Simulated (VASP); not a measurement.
Here is the system:

```
CaRuN2
1.0
    1.59186     0.91906     5.06591
   -1.59186     0.91906     5.06591
    0.00000    -1.83812     5.06591
Ca Ru N
1 1 2
Direct
  0.00000   0.00000   0.00000
  0.50000   0.50000   0.50000
  0.23224   0.23224   0.23224
  0.76776   0.76776   0.76776
```

Computed with PBEsol GGA, VASP's PBE PAW potentials (set 64) (plane waves; VASP). Settings: 520 eV cut-off, 13×13×13 Γ-centred mesh, tetrahedra with Blöchl corrections, potentials Ca_sv Ru_pv N.

The cores are frozen, which limits the accuracy of field gradients.

Task: Give the principal components of the electric field gradient (V/Å²) and the asymmetry η at each nucleus.

Result: 
```csv
atom,Vxx,Vyy,Vzz,η
Ca1,5.9,5.9,-11.7,0.00
Ru2,-11.1,-11.1,22.2,0.00
N3,4.5,4.5,-8.9,0.00
N4,4.5,4.5,-8.9,0.00
```

The structure comes from a computed database's CaRuN2 entry (R-3m); how it stands against other phases isn't given here. It was relaxed first.
